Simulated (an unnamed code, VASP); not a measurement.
# Cross-check of TeWSe between VASP and the unnamed code, part 2 of 3

One calculation is typed for both programs; each brings its own data sets. How far apart do they land? The cell is taken from a series of runs on this material, whose earlier steps may have relaxed, scaled, displaced or heated it; both programs get it as it stands.

VASP 6.6.1 and the unnamed code.

So far: Starting point; the unnamed code: zone-centre phonons, PBEsol, pair 1.

### 3. VASP: zone-centre phonons, PBEsol, pair 1

Level of this step: PBEsol, no spin polarisation; plane waves and PAW (W, Se, Te) (VASP).

The same cell, functional and mesh now go to VASP, with its own data sets.

Lines of VASP's logs that name or quote its potential files are left out.

File INCAR:

```
SYSTEM = TeWSe
PREC = Accurate
ENCUT = 600
EDIFF = 1E-08
NELM = 120
ISMEAR = 0
SIGMA = 0.01
LREAL = .FALSE.
ALGO = Normal
GGA = PS
NBANDS = 15
LASPH = .TRUE.
LORBIT = 11
LWAVE = .FALSE.
LCHARG = .FALSE.
ISIF = 2
IBRION = 8
GGA_COMPAT = .FALSE.
EFERMI = MIDGAP
NELMDL = -8
KPAR = 2
```

File POSCAR:

```
TeWSe
1.0
    3.3813300381      0.0000000000      0.0000000000
   -1.6906650190      2.9868840658      0.0000000000
    0.0000000000      0.0000000000     30.4000000000
W Se Te
1 1 1
Direct
    0.3343024658      0.6686049317      0.3305703146
    0.6661515642      0.3323031284      0.3834003622
    0.6662126366      0.3324252734      0.2695819548
```

File KPOINTS:

```
Automatic mesh
0
Gamma
9 9 1
0 0 0
```

The projector-augmented-wave data sets are W, Se and Te (PBE family, release 64).

The run is started by

```bash
$ mpirun -np 2 vasp_std
```

Numbers of over 12 decimals in the logs are rounded to 6 here.

Log:

```text
[banner, memory and clock lines left out]
running    2 mpi-ranks, on    1 nodes
 distrk:  each k-point on    1 cores,    2 groups
 distr:  one band on    1 cores,    1 groups

 POSCAR found type information on POSCAR W SeTe
 POSCAR found :  3 types and       3 ions
|                                                                             |
|               ----> ADVICE to this user running VASP <----                  |
|                                                                             |
|     You enforced a specific xc type in the INCAR file but a different       |
|     [... a line on the potential file left out ...]
|     I HOPE YOU KNOW WHAT YOU ARE DOING!                                     |
|                                                                             |

 LDA part: xc-table for (Slater+PW92), standard interpolation
 POSCAR, INCAR and KPOINTS ok, starting setup
 FFT: planning ... GRIDC
 FFT: planning ... GRID_SOFT
 FFT: planning ... GRID
 WAVECAR not read
 entering main loop
       N       E                     dE             d eps       ncg     rms          rms(c)
DAV:   1     0.133340051761E+03    0.13334E+03   -0.58843E+03   750   0.935E+02
DAV:   2    -0.623857554551E+01   -0.13958E+03   -0.12917E+03  1287   0.150E+02
DAV:   3    -0.226295315603E+02   -0.16391E+02   -0.16221E+02  1065   0.647E+01
DAV:   4    -0.230271143410E+02   -0.39758E+00   -0.39565E+00   961   0.131E+01
DAV:   5    -0.230374347392E+02   -0.10320E-01   -0.10319E-01  1144   0.193E+00
DAV:   6    -0.230376187700E+02   -0.18403E-03   -0.18403E-03  1060   0.215E-01
DAV:   7    -0.230376209091E+02   -0.21391E-05   -0.21390E-05  1186   0.232E-02
DAV:   8    -0.230376209536E+02   -0.44486E-07   -0.44409E-07  1047   0.254E-03    0.211E+01
DAV:   9    -0.223143156742E+02    0.72331E+00   -0.19756E+00  1158   0.965E+00    0.898E+00
DAV:  10    -0.221947688884E+02    0.11955E+00   -0.11844E+00   974   0.757E+00    0.455E+00
DAV:  11    -0.220983187417E+02    0.96450E-01   -0.19151E-01   897   0.359E+00    0.907E-01
DAV:  12    -0.220970254220E+02    0.12933E-02   -0.36574E-02   995   0.116E+00    0.418E-01
DAV:  13    -0.220960780072E+02    0.94741E-03   -0.30367E-03   995   0.394E-01    0.214E-01
DAV:  14    -0.220956764379E+02    0.40157E-03   -0.12716E-03   974   0.245E-01    0.769E-02
[...]
DAV:  24    -0.220962595292E+02   -0.28657E-05   -0.20895E-07   932   0.123E-03    0.138E-03
DAV:  25    -0.220962621480E+02   -0.26188E-05   -0.45086E-08   961   0.101E-03    0.343E-04
DAV:  26    -0.220962638916E+02   -0.17436E-05   -0.32483E-08   948   0.638E-04    0.806E-04
DAV:  27    -0.220962646145E+02   -0.72292E-06   -0.73405E-09   858   0.262E-04    0.403E-04
DAV:  28    -0.220962650000E+02   -0.38542E-06   -0.41218E-09   821   0.265E-04    0.114E-04
DAV:  29    -0.220962650700E+02   -0.70066E-07   -0.73856E-11   830   0.145E-04    0.799E-05
DAV:  30    -0.220962651301E+02   -0.60080E-07    0.11636E-10   648   0.888E-05    0.102E-04
DAV:  31    -0.220962651354E+02   -0.53353E-08    0.67108E-10   753   0.339E-05
   1 F= -.22096265E+02 E0= -.22096265E+02  d E =0.000000E+00
 Linear response reoptimize wavefunctions to high precision
DAV:   1    -0.220962651424E+02   -0.70008E-08    0.69860E-10   599   0.261E-05
DAV:   2    -0.220962651424E+02    0.56389E-10    0.75119E-10   830   0.118E-05
 Linear response DOF=           9
 Linear response progress:
  Degree of freedom:   1/  9
       N       E                     dE             d eps       ncg     rms          rms(c)
RMM:   1    -0.117569472162E+00   -0.11757E+00   -0.10131E-01  2123   0.175E+00
RMM:   2    -0.113886972054E+00    0.36825E-02   -0.29905E-03  1877   0.317E-01    0.142E-01
RMM:   3    -0.113449416875E+00    0.43756E-03   -0.25509E-04  1938   0.831E-02    0.846E-02
RMM:   4    -0.113317582094E+00    0.13183E-03   -0.30370E-04  1905   0.101E-01    0.115E-02
RMM:   5    -0.113349071997E+00   -0.31490E-04   -0.42989E-06  2165   0.126E-02    0.416E-03
RMM:   6    -0.113360889094E+00   -0.11817E-04   -0.54479E-07  2166   0.386E-03    0.814E-04
[...]
RMM:   1    -0.727888932586E-01   -0.72789E-01    0.59366E-02  2918   0.152E+00
RMM:   2    -0.719815908959E-01    0.80730E-03   -0.23127E-03  1969   0.311E-01    0.999E-02
RMM:   3    -0.720633435543E-01   -0.81753E-04   -0.99527E-05  2062   0.520E-02    0.598E-02
RMM:   4    -0.721965054225E-01   -0.13316E-03   -0.35405E-05  2070   0.325E-02    0.703E-03
RMM:   5    -0.721642030980E-01    0.32302E-04   -0.14056E-06  2120   0.647E-03    0.229E-03
RMM:   6    -0.721524810606E-01    0.11722E-04   -0.16675E-07  2196   0.214E-03    0.623E-04
RMM:   7    -0.721555875334E-01   -0.31065E-05   -0.40335E-08  2094   0.759E-04    0.154E-04
RMM:   8    -0.721550356856E-01    0.55185E-06   -0.27129E-08  2252   0.191E-04    0.370E-05
RMM:   9    -0.721547437052E-01    0.29198E-06    0.19629E-08  2221   0.641E-05    0.127E-05
RMM:  10    -0.721546757686E-01    0.67937E-07    0.37058E-09  2273   0.289E-05    0.511E-06
RMM:  11    -0.721546929539E-01   -0.17185E-07    0.49480E-09  2288   0.171E-05    0.372E-06
RMM:  12    -0.721546981794E-01   -0.52255E-08    0.10014E-08  2152   0.150E-05    0.458E-07
 first order change of Fermi-energy  -0.38010E-03
 force on displaced ion       2 direction 1 :  -8.723  -0.002   0.001
 Linear response progress:
[...]
RMM:   7    -0.124418386474E+00   -0.10011E-05   -0.45765E-07  1310   0.303E-03    0.116E-03
RMM:   8    -0.124420995596E+00   -0.26091E-05   -0.57412E-08  1331   0.859E-04    0.639E-04
RMM:   9    -0.124426464813E+00   -0.54692E-05   -0.65058E-08  1256   0.958E-04    0.263E-04
RMM:  10    -0.124429924203E+00   -0.34594E-05   -0.24621E-08  1313   0.546E-04    0.176E-04
RMM:  11    -0.124434217667E+00   -0.42935E-05   -0.79592E-08  1374   0.683E-04    0.856E-05
RMM:  12    -0.124434409384E+00   -0.19172E-06    0.51949E-09  1442   0.295E-04    0.385E-05
RMM:  13    -0.124434696941E+00   -0.28756E-06   -0.10036E-07  1413   0.158E-04    0.337E-05
RMM:  14    -0.124434807285E+00   -0.11034E-06   -0.45389E-08  1438   0.167E-04    0.114E-05
RMM:  15    -0.124434858576E+00   -0.51291E-07   -0.11876E-09  1445   0.676E-05    0.685E-06
RMM:  16    -0.124434876412E+00   -0.17836E-07   -0.58904E-09  1458   0.527E-05    0.446E-06
RMM:  17    -0.124434890804E+00   -0.14391E-07   -0.37989E-08  1412   0.350E-05    0.278E-06
RMM:  18    -0.124434903956E+00   -0.13152E-07   -0.29861E-08  1354   0.231E-05    0.198E-06
RMM:  19    -0.124434904134E+00   -0.17790E-09   -0.26857E-08  1297   0.181E-05    0.158E-06
 first order change of Fermi-energy   0.15222E+01
 force on displaced ion       2 direction 3 :   0.000   0.270 -15.168
 Linear response progress:
  Degree of freedom:   7/  9
       N       E                     dE             d eps       ncg     rms          rms(c)
RMM:   1    -0.362153677122E-01   -0.36215E-01    0.12605E-02  2897   0.978E-01
RMM:   2    -0.356653492531E-01    0.55002E-03   -0.12845E-03  2032   0.243E-01    0.707E-02
RMM:   3    -0.356663928798E-01   -0.10436E-05   -0.63749E-05  2020   0.476E-02    0.423E-02
RMM:   4    -0.356709998565E-01   -0.46070E-05   -0.12246E-05  2099   0.208E-02    0.121E-02
RMM:   5    -0.356698784696E-01    0.11214E-05   -0.10541E-06  2186   0.597E-03    0.282E-03
RMM:   6    -0.356579646797E-01    0.11914E-04   -0.20965E-07  2102   0.275E-03    0.561E-04
RMM:   7    -0.356580527017E-01   -0.88022E-07    0.25030E-08  2231   0.422E-04    0.487E-04
RMM:   8    -0.356580102709E-01    0.42431E-07    0.50138E-08  2235   0.161E-04    0.944E-05
RMM:   9    -0.356579110249E-01    0.99246E-07    0.48758E-08  2257   0.517E-05    0.341E-05
RMM:  10    -0.356578598953E-01    0.51130E-07    0.26986E-08  2263   0.231E-05    0.176E-05
RMM:  11    -0.356578342525E-01    0.25643E-07    0.16160E-08  2262   0.150E-05    0.500E-06
RMM:  12    -0.356578306678E-01    0.35847E-08   -0.91164E-09  2140   0.104E-05    0.198E-06
 first order change of Fermi-energy  -0.95979E-04
 force on displaced ion       3 direction 1 :  -7.375  -0.003  -0.001
 Linear response progress:
  Degree of freedom:   8/  9
       N       E                     dE             d eps       ncg     rms          rms(c)
RMM:   1    -0.368438684835E-01   -0.36844E-01    0.14067E-02  1732   0.985E-01
RMM:   2    -0.362690596616E-01    0.57481E-03   -0.13719E-03  1230   0.251E-01    0.719E-02
RMM:   3    -0.362726416952E-01   -0.35820E-05   -0.66519E-05  1222   0.497E-02    0.431E-02
RMM:   4    -0.362790831371E-01   -0.64414E-05   -0.11256E-05  1272   0.214E-02    0.127E-02
RMM:   5    -0.362790510139E-01    0.32123E-07   -0.13480E-06  1341   0.661E-03    0.316E-03
RMM:   6    -0.362716843333E-01    0.73667E-05    0.41645E-08  1287   0.279E-03    0.159E-03
RMM:   7    -0.362667456375E-01    0.49387E-05   -0.19824E-07  1295   0.126E-03    0.516E-04
RMM:   8    -0.362667197283E-01    0.25909E-07   -0.22037E-08  1371   0.256E-04    0.301E-04
RMM:   9    -0.362666434638E-01    0.76264E-07    0.81126E-09  1348   0.942E-05    0.671E-05
RMM:  10    -0.362665604537E-01    0.83010E-07    0.10219E-08  1391   0.267E-05    0.228E-05
RMM:  11    -0.362665261359E-01    0.34318E-07    0.66785E-09  1349   0.138E-05    0.632E-06
RMM:  12    -0.362665177945E-01    0.83414E-08    0.15257E-08  1311   0.872E-06    0.160E-06
 first order change of Fermi-energy  -0.25940E-02
 force on displaced ion       3 direction 2 :  -0.000  -7.272  -0.203
 Linear response progress:
  Degree of freedom:   9/  9
       N       E                     dE             d eps       ncg     rms          rms(c)
RMM:   1    -0.903255653870E-01   -0.90326E-01    0.50590E-02  1805   0.110E+00
RMM:   2    -0.894133096916E-01    0.91226E-03   -0.23161E-03  1211   0.297E-01    0.217E-01
RMM:   3    -0.892293499284E-01    0.18396E-03   -0.52347E-04  1230   0.127E-01    0.187E-01
RMM:   4    -0.892061124235E-01    0.23238E-04   -0.19414E-04  1276   0.618E-02    0.824E-02
RMM:   5    -0.892063267999E-01   -0.21438E-06   -0.69588E-05  1229   0.470E-02    0.136E-02
RMM:   6    -0.892079154466E-01   -0.15886E-05   -0.36601E-06  1320   0.105E-02    0.752E-03
RMM:   7    -0.892103782325E-01   -0.24628E-05   -0.14134E-06  1263   0.621E-03    0.313E-03
RMM:   8    -0.892126541213E-01   -0.22759E-05   -0.27495E-07  1319   0.134E-03    0.177E-03
RMM:   9    -0.892158959210E-01   -0.32418E-05   -0.29297E-07  1282   0.119E-03    0.641E-04
RMM:  10    -0.892195017800E-01   -0.36059E-05   -0.24411E-07  1325   0.617E-04    0.261E-04
RMM:  11    -0.892228670756E-01   -0.33653E-05   -0.23890E-07  1398   0.603E-04    0.115E-04
RMM:  12    -0.892248377682E-01   -0.19707E-05   -0.25100E-07  1449   0.448E-04    0.117E-04
RMM:  13    -0.892254586725E-01   -0.62090E-06   -0.26833E-07  1481   0.346E-04    0.470E-05
RMM:  14    -0.892254559765E-01    0.26960E-08   -0.62551E-07  1479   0.171E-04    0.355E-05
RMM:  15    -0.892254981227E-01   -0.42146E-07   -0.68005E-07  1468   0.865E-05    0.177E-05
RMM:  16    -0.892255006644E-01   -0.25416E-08   -0.57996E-07  1475   0.737E-05    0.816E-06
RMM:  17    -0.892255250783E-01   -0.24414E-07   -0.59665E-07  1423   0.388E-05    0.735E-06
RMM:  18    -0.892255429020E-01   -0.17824E-07   -0.47248E-07  1385   0.245E-05    0.485E-06
RMM:  19    -0.892255450126E-01   -0.21106E-08   -0.47674E-07  1272   0.160E-05    0.198E-06
RMM:  20    -0.892255432855E-01    0.17271E-08   -0.33734E-07  1236   0.122E-05    0.126E-06
RMM:  21    -0.892255430060E-01    0.27950E-09   -0.33961E-07  1178   0.116E-05    0.715E-07
RMM:  22    -0.892255431116E-01   -0.10566E-09   -0.34136E-07  1060   0.107E-05    0.339E-07
RMM:  23    -0.892255436946E-01   -0.58299E-09   -0.34015E-07   991   0.104E-05    0.270E-07
RMM:  24    -0.892255438308E-01   -0.13617E-09   -0.34401E-07   876   0.102E-05    0.824E-08
 first order change of Fermi-energy  -0.10967E+01
 force on displaced ion       3 direction 3 :  -0.000  -0.206 -14.013
 Linear response finished
```

OUTCAR, selected parts (step 3):

```text
ion  position               nearest neighbor table
   1  0.334  0.669  0.331-   2 2.54   2 2.54   2 2.55   3 2.70   3 2.70   3 2.71
   2  0.666  0.332  0.383-   1 2.54   1 2.54   1 2.55
   3  0.666  0.332  0.270-   1 2.70   1 2.70   1 2.71

  LATTYP: Found a base centered orthorhombic cell.
 ALAT       =     3.3813300381
 B/A-ratio  =     1.7666918237
 C/A-ratio  =     8.9905450392

 Subroutine GETGRP returns: Found  2 space group operations
 (whereof  2 operations were pure point group operations)

The static configuration has the point symmetry C_1h.

 Found     25 irreducible k-points:

   k-points           NKPTS =     25   k-points in BZ     NKDIM =     25   number of bands    NBANDS=     15

   dimension x,y,z NGX =    28 NGY =   28 NGZ =  250
   dimension x,y,z NGXF=    56 NGYF=   56 NGZF=  500

   ENCUT  =  600.0 eV  44.10 Ry    6.64 a.u.   6.75  6.85 60.72*2*pi/ulx,y,z

   NELECT =      18.0000    total number of electrons

 k-points in reciprocal lattice and weights: Automatic mesh
   0.00000000  0.00000000  0.00000000       0.012
   0.11111111  0.00000000  0.00000000       0.049
   0.22222222  0.00000000  0.00000000       0.049
   0.33333333  0.00000000  0.00000000       0.049
   0.44444444  0.00000000  0.00000000       0.049
   0.00000000  0.11111111  0.00000000       0.025
   0.11111111  0.11111111  0.00000000       0.049
   0.22222222  0.11111111  0.00000000       0.049
   0.33333333  0.11111111  0.00000000       0.049
[...]
0.00000000  0.44444444  0.00000000       0.025
   0.11111111  0.44444444  0.00000000       0.025

 average (electrostatic) potential at core
       1 -47.8363       2 -60.5095       3 -96.5445

  Total       -0.3361589     -1.4552960     -0.1282952     -0.0000000     -0.0008636     -0.0000000
  in kB       -1.7541860     -7.5942064     -0.6694860     -0.0000000     -0.0045067     -0.0000000
  external PRESSURE =      -3.3392928 kB  Pullay stress =       0.0000000 kB

  energy-cutoff  :      600.00
  volume of cell :      307.03
      direct lattice vectors                 reciprocal lattice vectors
     3.381330038  0.000000000  0.000000000     0.295741613  0.167398529  0.000000000
    -1.690665019  2.986884066  0.000000000     0.000000000  0.334797059  0.000000000
     0.000000000  0.000000000 30.400000000     0.000000000  0.000000000  0.032894737

 POSITION                                       TOTAL-FORCE (eV/Angst)
 -----------------------------------------------------------------------------------
     -0.00000      1.99705     10.04934        -0.000000     -0.000683     -0.011979
      1.69067      0.99255     11.65537         0.000000      0.000099     -0.028982
      1.69067      0.99292      8.19529         0.000000      0.000583      0.040961
 -----------------------------------------------------------------------------------
    total drift:                                0.000000     -0.000019     -0.000069

 Eigenvectors and eigenvalues of the dynamical matrix
 ----------------------------------------------------

   1 f  =    8.419608 THz    52.901956 2PiTHz  280.847887 cm-1    34.820684 meV
             X         Y         Z           dx          dy          dz
     -0.000000  1.997045 10.049338     0.000000    0.017130   -0.659089
      1.690665  0.992551 11.655371    -0.000000   -0.029537    0.715856
      1.690665  0.992916  8.195291    -0.000000    0.002683    0.227991

   2 f  =    6.773506 THz    42.559190 2PiTHz  225.939824 cm-1    28.012955 meV
             X         Y         Z           dx          dy          dz
     -0.000000  1.997045 10.049338     0.679497    0.000000    0.000000
      1.690665  0.992551 11.655371    -0.676811   -0.000000    0.000000
      1.690665  0.992916  8.195291    -0.283216   -0.000000   -0.000000

   3 f  =    6.694331 THz    42.061725 2PiTHz  223.298863 cm-1    27.685518 meV
             X         Y         Z           dx          dy          dz
     -0.000000  1.997045 10.049338    -0.000000    0.678174    0.042959
      1.690665  0.992551 11.655371     0.000000   -0.672685    0.017426
      1.690665  0.992916  8.195291     0.000000   -0.284895   -0.065274

   4 f  =    6.101576 THz    38.337331 2PiTHz  203.526657 cm-1    25.234078 meV
             X         Y         Z           dx          dy          dz
     -0.000000  1.997045 10.049338     0.000000   -0.046386    0.304345
      1.690665  0.992551 11.655371    -0.000000    0.058597    0.533818
      1.690665  0.992916  8.195291    -0.000000    0.009700   -0.785324

   5 f  =    4.197379 THz    26.372907 2PiTHz  140.009477 cm-1    17.358955 meV
             X         Y         Z           dx          dy          dz
     -0.000000  1.997045 10.049338    -0.259580   -0.000000    0.000000
      1.690665  0.992551 11.655371    -0.582829   -0.000000   -0.000000
      1.690665  0.992916  8.195291     0.770019    0.000000   -0.000000

   6 f  =    4.169052 THz    26.194925 2PiTHz  139.064601 cm-1    17.241805 meV
             X         Y         Z           dx          dy          dz
     -0.000000  1.997045 10.049338    -0.000000    0.258283   -0.014425
      1.690665  0.992551 11.655371    -0.000000    0.583911    0.002716
      1.690665  0.992916  8.195291     0.000000   -0.769348    0.015066

   7 f/i=    0.000112 THz     0.000707 2PiTHz    0.003752 cm-1     0.000465 meV
             X         Y         Z           dx          dy          dz
     -0.000000  1.997045 10.049338     0.686223   -0.000000   -0.000000
      1.690665  0.992551 11.655371     0.449708   -0.000000   -0.000000
      1.690665  0.992916  8.195291     0.571717   -0.000000   -0.000000

   8 f/i=    0.000198 THz     0.001246 2PiTHz    0.006612 cm-1     0.000820 meV
             X         Y         Z           dx          dy          dz
     -0.000000  1.997045 10.049338     0.000000    0.475027    0.495250
      1.690665  0.992551 11.655371     0.000000    0.311317    0.324562
      1.690665  0.992916  8.195291     0.000000    0.395695    0.412606

   9 f/i=    0.000538 THz     0.003377 2PiTHz    0.017929 cm-1     0.002223 meV
             X         Y         Z           dx          dy          dz
     -0.000000  1.997045 10.049338    -0.000000   -0.495252    0.475027
      1.690665  0.992551 11.655371    -0.000000   -0.324529    0.311349
      1.690665  0.992916  8.195291    -0.000000   -0.412630    0.395670

 ELASTIC MODULI CONTR FROM IONIC RELAXATION (kBar)
 Direction    XX          YY          ZZ          XY          YZ          ZX
 --------------------------------------------------------------------------------
 XX         -89.2314    -64.4817   -195.8345     -0.0000      3.3506      0.0000
 YY         -64.4817    -92.7430   -201.8078     -0.0000     -2.6559     -0.0000
 ZZ        -195.8345   -201.8078   -508.6052     -0.0000     -0.1946     -0.0000
 XY          -0.0000     -0.0000     -0.0000    -11.1668     -0.0000      5.4491
 YZ           3.3506     -2.6559     -0.1946     -0.0000   -236.6760     -0.0000
 ZX           0.0000     -0.0000     -0.0000      5.4491     -0.0000   -210.8409
 --------------------------------------------------------------------------------
```

### 4. Comparison

Known differences besides the potentials themselves: fixed occupations in the unnamed code, narrow Gaussian smearing in VASP; the unnamed code cuts the interaction across the vacuum, VASP repeats the sheet without a dipole correction; the data sets hold 46 valence electrons in the unnamed code (on its PAW soft_1 files) and 18 in VASP; the cutoff is 420 eV in the unnamed code and 600 eV in VASP; the unnamed code makes its cores anew for this functional, VASP keeps those of its PBE data sets. Total energies have different zeros and are not compared.

Compared:

```
             quantity  unnamed  VASP  difference
optical mode 1 (cm⁻¹)   139.1  139.1     +0.02 %
optical mode 2 (cm⁻¹)   140.1  140.0     +0.06 %
optical mode 3 (cm⁻¹)   202.3  203.5     -0.58 %
optical mode 4 (cm⁻¹)   223.1  223.3     -0.09 %
optical mode 5 (cm⁻¹)   225.7  225.9     -0.10 %
optical mode 6 (cm⁻¹)   280.3  280.8     -0.18 %
```

Modes are paired by rising frequency, not by their patterns, so a pair may set unlike modes beside each other; they are those without the splitting of longitudinal modes. Where the cell holds vacuum, a pressure given here is an average over it and none of the material.

(Continued in part 3 of 3.)

[Lines on the potential files, build, host, timing and source positions are cut from VASP's logs without a mark.]

[Logs are printed without paths, hosts, clocks, repeated set-up lines and the standing remarks that a program may print on its own settings, such as how far it seeks lower states.]

[Hosts, paths, dates, database ids (printed as entryN), source tags and the programs' standing remarks are cut or masked in the printed files.]

[VASP runs that did not converge can be left out without a line of their own.]
